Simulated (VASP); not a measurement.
Input:

```xyz
3
Lattice="0.0000 2.9591 2.9591 2.9591 0.0000 2.9591 2.9591 2.9591 0.0000" Properties=species:S:1:pos:R:3 pbc="T T T"
Pb     0.0000     0.0000     0.0000
F      1.4796     1.4796     1.4796
F      4.4387     4.4387     4.4387
```

Level of theory: r2SCAN meta-GGA, VASP's PBE PAW potentials (set 64) (plane waves; VASP 6.6.1). Numerical set-up: 520 eV cut-off, 7×7×7 Γ-centred mesh, tetrahedra with Blöchl corrections, potentials Pb_d F.

Question: The job: PbF2 (fluorite), 3 atoms, r2SCAN, static run, 520 eV, 7×7×7 Γ-centred mesh, then bands along high-symmetry lines (six segments of 10 k-points) in the same job. Roughly how much core time does it take on a busy server core?

Answer: About 2 core-minutes (one run on a shared machine, a rough figure). The mesh had 20 irreducible k-points, besides those on the lines; the run had 18 bands, up to 1416 plane waves and 23 electronic steps.

The compound is PbF2 in the fluorite structure, the β form. It was relaxed first.
